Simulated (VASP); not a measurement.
Set up this calculation in VASP 6.6.1, as the native input.

```
Task                   : single point
Functional             : PBE
Potentials or basis    : VASP PAW PBE potentials, release 64 (C, S, H)
Cutoff                 : 400 eV
k mesh                 : 1 × 1 × 1
Occupations            : gaussian, width 0.01 eV
Spin                   : no spin polarisation
Further INCAR settings : ALGO = Normal; EDIFF = 1e-06; NBANDS = 23; ISYM = 0
```

The structure of C4SH4 lies in POSCAR:

```
H4C4S                                   
1.0
   14.6568420615      0.0000000000      0.0000000000
    0.0000000000     15.1568420615      0.0000000000
    0.0000000000      0.0000000000     15.6568420615
  C               S               H             
     4     1     4
Selective dynamics
Direct
     0.5057938058999980    0.5069026910000005    0.5631214570000012   F   F   F
     0.4586770676254857    0.4510265589835574    0.5049505989263923   T   T   T
     0.4733365633051830    0.4743542444996555    0.4211234438815576   T   T   T
     0.5552553432598213    0.5714943980724055    0.5224175767441773   T   T   T
     0.5442514744483123    0.5640146517398367    0.4136095108973717   T   T   T
     0.5033387435848701    0.4997669342981055    0.6323567003403293   T   T   T
     0.4157047396401132    0.3958463685851026    0.5241017872773449   T   T   T
     0.4463569842203433    0.4437739722744350    0.3636844048469060   T   T   T
     0.5973254357549036    0.6227872390220651    0.5506576808914280   T   T   T
```

These files were run (other wordings do the same):

INCAR

```
ALGO = Normal
EDIFF = 1E-6
ENCUT = 400
GGA = PE
ISIF = 2
ISMEAR = 0
ISYM = 0
LASPH = True
LCHARG = False
LREAL = False
LWAVE = False
NBANDS = 23
NELM = 80
PREC = Accurate
SIGMA = 0.01
```

KPOINTS

```
k-points
0
Gamma
  1 1 1
```

Potentials or basis: VASP PAW PBE potentials, release 64 (C, S, H).

The run is started by

```console
$ cat potpaw_PBE.64/C/POTCAR potpaw_PBE.64/S/POTCAR potpaw_PBE.64/H/POTCAR > POTCAR
$ mpirun -np 4 vasp_gam > vasp.out
```

It gave:

```yaml
Largest_force: 0.055 eV/Å
Gap_between_the_frontier_levels: 4.49 eV
```

It took 53 s on 4 MPI ranks on Intel(R) Xeon(R) Platinum 8559C (Emerald Rapids) (shared host), peak memory 0.63 GiB a rank.
